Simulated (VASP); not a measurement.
Here is a VASP 6.6.1 calculation.

INCAR

```
SYSTEM = HfGeTe
PREC = Accurate ; ENCUT = 520
EDIFF = 1E-6 ; ISMEAR = 1
SIGMA = 0.15 ; LREAL = .FALSE.
LASPH = .TRUE. ; NELM = 100
ALGO = Fast ; ISIF = 2
LWAVE = .FALSE. ; LCHARG = .FALSE.
GGA = PE ; NBANDS = 39
```

KPOINTS

```
regular mesh
0
G
  4 2 1
  0 0 0
```

File POSCAR:

```
HfGeTe
1.0
   -3.8878440000      0.0000000000      0.0000000000
    0.0042330000      9.3825770000      0.0000000000
    0.0000000000      0.0000000000    -13.9888750000
Hf Te Ge
2 2 2
Direct
    0.4492985922      0.8001029994      0.9794881290
    0.9642287891      0.2546922876      0.9725129433
    0.5046007979      0.4703956067      0.8680818865
    0.0665337797      0.7465051446      0.8205768512
    0.0191171520      0.1328855601      0.7854079760
    0.5418981024      0.0950357242      0.9003620377
```

Potentials or basis: VASP PAW PBE potentials, release 64 (Hf_pv, Te, Ge_d).

Run with:

```sh
$ cat potpaw_PBE.64/Hf_pv/POTCAR potpaw_PBE.64/Te/POTCAR potpaw_PBE.64/Ge_d/POTCAR > POTCAR
$ mpirun -np 1 vasp_std > vasp.out
```

Task: Estimate the largest force.

Result: 3.013 eV/Å.

Task: Predict the band gap on the k mesh.

Result: None (metal or under the smearing width).

Forces in eV/Å, atoms in the order of the input:
```
Hf  -0.312  0.295  1.717
Hf  -1.767  1.850  1.264
Te  -0.043 -1.001 -1.653
Te   0.310  0.713 -0.473
Ge  -0.511 -0.056 -0.190
Ge   2.323 -1.800 -0.665
```

Caveat: the k mesh is coarse (spacing up to 0.40 Å⁻¹), so the values aren't converged. The run has no spin-orbit coupling, so splittings on Hf, Te are missing.

Run time: the PBE single point behind this (6 atoms in its input) took 9.5 min of wall time on one MPI rank of AMD EPYC 7R13 (Zen 3). The host was shared with other jobs.
